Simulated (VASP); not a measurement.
Input:

```yaml
crystal:
  lattice:
    - [-1.65270, 1.65270, 1.65270]
    - [1.65270, -1.65270, 1.65270]
    - [1.65270, 1.65270, -1.65270]
  atoms:
    - { symbol: Nb, position: [0.00000, 0.00000, 0.00000] }
```

Computed with PBE GGA, VASP's PBE PAW potentials (set 64) (plane waves; VASP). Settings: 480 eV cut-off, 14×14×14 Γ-centred mesh, first-order Methfessel-Paxton smearing of 0.10 eV, potentials Nb_sv.

Stress in GPa, positive for a compressed cell; the cube axes lie along x, y and z, and the ions stay on their sites.

```
strain                                      σxx    σyy    σzz
----------------------------------------  -----  -----  -----
none                                       0.49   0.49   0.49
εyy = -0.5 %                               1.13   1.74   1.13
εxx = -1.5 %, εyy = -1.5 %, εzz = -1.5 %   8.70   8.70   8.70
εxx = -1.0 %, εyy = -1.0 %, εzz = -1.0 %   5.79   5.79   5.79
εxx = +1.5 %, εyy = +1.5 %, εzz = +1.5 %  -6.41  -6.41  -6.41
εxx = -1.5 %, εyy = -1.5 %                 6.39   6.39   4.66
```

Task: Fit C11 and C12 to these rows, and predict the stress for εxx = -2.0 %.

Result: Least squares on Δσ_i = −C11 ε_i − C12 (ε_j + ε_k) over all components shown gives C11 = 248 GPa and C12 = 132 GPa, and so σxx, σyy, σzz = 5.45, 3.13, 3.13 GPa. The run gave 5.65, 3.15, 3.15 GPa; the difference holds the non-linear terms and numerical noise.

Left out are shears, moved atoms, failed runs and, from the fit, strains over 2.5 %.

The compound is Nb in the bcc structure.
